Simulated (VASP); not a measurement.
Method: PBEsol GGA, VASP's PBE PAW potentials (set 64) (plane waves; VASP 6.6.1).

VASP input:

**INCAR**
```
SYSTEM = GeF4
PREC = Accurate
ENCUT = 520
EDIFF = 1E-6
NELM = 100
ALGO = Normal
LREAL = .FALSE.
LASPH = .TRUE.
ISMEAR = 0
SIGMA = 0.05
GGA = PS
LMAXMIX = 4
LWAVE = .FALSE.
LCHARG = .FALSE.
IBRION = 2
ISIF = 3
NSW = 60
EDIFFG = -0.02
```

**POSCAR**
```
GeF4
1
   -2.7205958784     2.7205958784     2.7205958784
    2.7205958784    -2.7205958784     2.7205958784
    2.7205958784     2.7205958784    -2.7205958784
Ge F
1 4
Direct
  0.0000000000   0.0000000000   0.0000000000
  0.0000000000   0.6385167846   0.0000000000
  0.3614832154   0.3614832154   0.3614832154
  0.6385167846   0.0000000000   0.0000000000
  0.0000000000   0.0000000000   0.6385167846
```

KPOINTS:
```
Automatic mesh
0
G
5 5 5
0 0 0
```

POTCAR, in this order: Ge_d F (PBE.64 set). Program: vasp_std.

Q: Estimate the energy per atom (σ→0).

A: 
energy per atom (σ→0): -4.878 eV/atom

### OSZICAR
```
...
DAV:   8    -0.243931864519E+02    0.34586E-01   -0.12527E-01   661   0.406E+00    0.412E-01
DAV:   9    -0.243917128959E+02    0.14736E-02   -0.18711E-02   656   0.398E+00    0.163E-01
DAV:  10    -0.243923004766E+02   -0.58758E-03   -0.38924E-03   545   0.501E-01    0.783E-02
DAV:  11    -0.243923260214E+02   -0.25545E-04   -0.26455E-04   604   0.190E-01    0.394E-02
DAV:  12    -0.243923302928E+02   -0.42714E-05   -0.14679E-05   605   0.346E-02    0.191E-02
DAV:  13    -0.243923320152E+02   -0.17224E-05   -0.96773E-06   624   0.706E-02    0.197E-03
DAV:  14    -0.243923320765E+02   -0.61252E-07   -0.38082E-07   348   0.212E-02
   1 F= -.24392332E+02 E0= -.24392332E+02  d E =-.243923E+02
```

The structure comes from a computed database's GeF4 entry (I-43m); how it stands against other phases isn't given here. It was relaxed first, which changed the volume by +7 %. The start is the result of an earlier pass.
